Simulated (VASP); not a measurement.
Method: PBEsol GGA, VASP's PBE PAW potentials (set 64) (plane waves; VASP).

A VASP calculation is set up with these files.

**INCAR**
```
LREAL = .FALSE.   ! projection in real space or not
PREC = Accurate
NBANDS = 60
LWAVE = .FALSE.
SYSTEM = BeI2
EDIFF = 1E-7   ! SCF stop (eV)
GGA = PS   ! PBEsol
LCHARG = .FALSE.
ISMEAR = 0   ! Gaussian
SIGMA = 0.01
ALGO = Normal   ! blocked Davidson
ENCUT = 400
LOPTICS = .TRUE.
LMAXMIX = 4   ! l cut-off of mixed one-centre charges
NEDOS = 1001   ! DOS grid
CSHIFT = 0.1
NELM = 100
LASPH = .TRUE.
```

POSCAR:
```
BeI2
1
   -3.1221092426     5.7622721599     3.0017602928
    3.1221092426    -5.7622721599     3.0017602928
    3.1221092426     5.7622721599    -3.0017602928
Be I
2 4
Direct
  0.2500000000   0.2500000000   0.0000000000
  0.7500000000   0.7500000000   0.0000000000
  0.6156464893   0.2864220727   0.9020685621
  0.3843535107   0.7135779273   0.0979314379
  0.8843535107   0.7864220727   0.6707755834
  0.1156464893   0.2135779273   0.3292244166
```

File KPOINTS:
```
Automatic mesh
0
Gamma
7 7 7
0 0 0
```

POTCAR, in this order: Be I (PBE.64 set). Program: vasp_std.

What VASP printed:

File OSZICAR:
```
       N       E                     dE             d eps       ncg     rms          rms(c)
DAV:   1     0.128441475549E+03    0.12844E+03   -0.85014E+03  7680   0.342E+02
DAV:   2    -0.865421981822E+01   -0.13710E+03   -0.12762E+03  9460   0.858E+01
DAV:   3    -0.182637591827E+02   -0.96095E+01   -0.94984E+01  9752   0.231E+01
DAV:   4    -0.184715901611E+02   -0.20783E+00   -0.20777E+00  9816   0.339E+00
DAV:   5    -0.184733997585E+02   -0.18096E-02   -0.18095E-02  9704   0.370E-01    0.911E+00
DAV:   6    -0.182987655433E+02    0.17463E+00   -0.20384E-02  8828   0.912E-01    0.486E+00
DAV:   7    -0.182666938867E+02    0.32072E-01   -0.61936E-02  9344   0.713E-01    0.806E-01
DAV:   8    -0.182681377721E+02   -0.14439E-02   -0.95454E-03  8760   0.256E-01    0.406E-01
DAV:   9    -0.182687591458E+02   -0.62137E-03   -0.12312E-03  9320   0.788E-02    0.897E-02
DAV:  10    -0.182688070732E+02   -0.47927E-04   -0.17221E-04  8708   0.326E-02    0.332E-02
DAV:  11    -0.182688215366E+02   -0.14463E-04   -0.18710E-05  9856   0.949E-03    0.198E-02
DAV:  12    -0.182688369233E+02   -0.15387E-04   -0.12835E-05  8516   0.789E-03    0.117E-02
DAV:  13    -0.182688391706E+02   -0.22473E-05   -0.16857E-06  9200   0.335E-03    0.428E-03
DAV:  14    -0.182688395450E+02   -0.37439E-06   -0.21774E-07  9452   0.115E-03    0.703E-04
DAV:  15    -0.182688396321E+02   -0.87091E-07   -0.12498E-07  8648   0.760E-04
   1 F= -.18268840E+02 E0= -.18268840E+02  d E =-.146553E-23
 imaginary and real dielectric function
```

OUTCAR:
```
------------------------ aborting loop because EDIFF is reached ----------------------------------------
  FORCE on cell =-STRESS in cart. coord.  units (eV):
  Direction    XX          YY          ZZ          XY          YZ          ZX
  --------------------------------------------------------------------------------------
  Total       -0.1036438     -0.1220151     -0.0071933      0.0000000      0.0000000      0.0000000
  in kB       -0.7687337     -0.9049954     -0.0533529      0.0000000      0.0000000      0.0000000
  external PRESSURE =      -0.5756940 kB  Pullay stress =       0.0000000 kB
  volume of cell :      216.01
      direct lattice vectors                 reciprocal lattice vectors
    -3.122109243  5.762272160  3.001760293     0.000000000  0.086771327  0.166568930
     3.122109243 -5.762272160  3.001760293     0.160148144  0.000000000  0.166568930
     3.122109243  5.762272160 -3.001760293     0.160148144  0.086771327  0.000000000
 POSITION                                       TOTAL-FORCE (eV/Angst)
 -----------------------------------------------------------------------------------
      0.00000      0.00000      1.50088         0.000000     -0.000000      0.000000
      0.00000      0.00000      4.50264         0.000000      0.000000      0.000000
      1.78848      7.09505     -0.00000         0.000144      0.004088     -0.000000
      1.33363     -1.33277      3.00176        -0.000144     -0.004088      0.000000
      1.78848      4.42950      3.00176         0.000144     -0.004088      0.000000
      1.33363      1.33277      0.00000        -0.000144      0.004088      0.000000
 -----------------------------------------------------------------------------------
    total drift:                               -0.000000     -0.000000      0.000000
  FREE ENERGIE OF THE ION-ELECTRON SYSTEM (eV)
  ---------------------------------------------------
  free  energy   TOTEN  =       -18.2688396321 eV

  energy  without entropy=      -18.2688396321  energy(sigma->0) =      -18.26883963

 plasma frequency squared (from intraband transitions) (eV^2)
  --------------------------------------------------------------------------------------
       0.000       0.000       0.000
       0.000       0.000       0.000
       0.000       0.000       0.000

 plasma frequency squared (from interband transitions, int dw w eps(2)(w)) (eV^2)
  --------------------------------------------------------------------------------------
     199.090       0.000      -0.000       0.000       0.000       0.000
      -0.000      -0.000     199.065       0.000       0.000       0.000
       0.000       0.000       0.000       0.000     200.591       0.000
```
(Selected blocks of OUTCAR.)

OUTCAR:
```
 val. band max:        1.1936128278   @ k =  -0.2857   0.2857   0.2857

 cond. band min:       5.1162644161   @ k =  -0.4286  -0.4286   0.4286


 Fermi energy:         1.2603643882

 k-point     1 :       0.0000    0.0000    0.0000
  band No.  band energies     occupation
      1     -11.1195      2.00000
      2     -10.2459      2.00000
      3     -10.1336      2.00000
      4     -10.0956      2.00000
      5      -2.7909      2.00000
      6      -2.4296      2.00000
      7      -1.9497      2.00000
      8      -1.1630      2.00000
      9      -0.8506      2.00000
     10      -0.8232      2.00000
     11      -0.6113      2.00000
     12      -0.4875      2.00000
     13       0.7944      2.00000
     14       0.8730      2.00000
     15       1.0478      2.00000
     16       1.0981      2.00000
     17       5.3338      0.00000
     18       5.7905      0.00000
     19       6.0365      0.00000
     20       7.0993      0.00000
     21       7.1275      0.00000
     22       7.4829      0.00000
     23       7.4898      0.00000
     24       8.1105      0.00000
     25       8.4686      0.00000
     26       8.4898      0.00000
     27       8.9977      0.00000
     28       9.6393      0.00000
     29       9.7507      0.00000
     30      10.3469      0.00000
     31      11.0333      0.00000
     32      11.6037      0.00000
     33      11.6429      0.00000
     34      12.1197      0.00000
     35      12.8391      0.00000
     36      12.8761      0.00000
     37      13.5581      0.00000
     38      13.7336      0.00000
     39      13.7445      0.00000
     40      13.9047      0.00000
     41      14.2165      0.00000
     42      14.7655      0.00000
     43      14.8109      0.00000
     44      14.8407      0.00000
     45      15.3001      0.00000
     46      15.4600      0.00000
     47      15.6001      0.00000
     48      15.9829      0.00000
     49      16.0027      0.00000
     50      16.2072      0.00000
     51      16.4305      0.00000
...
```

Without a dispersion term in the relaxation, distances and binding between the weakly bound layers, chains or molecules are unreliable, and so is what depends on them. Unless said otherwise, spin-orbit coupling is left out, though it shifts the bands of the heavy elements here.

The structure comes from a computed database's BeI2 entry (Ibam), a phase known from measurement. It was relaxed first.
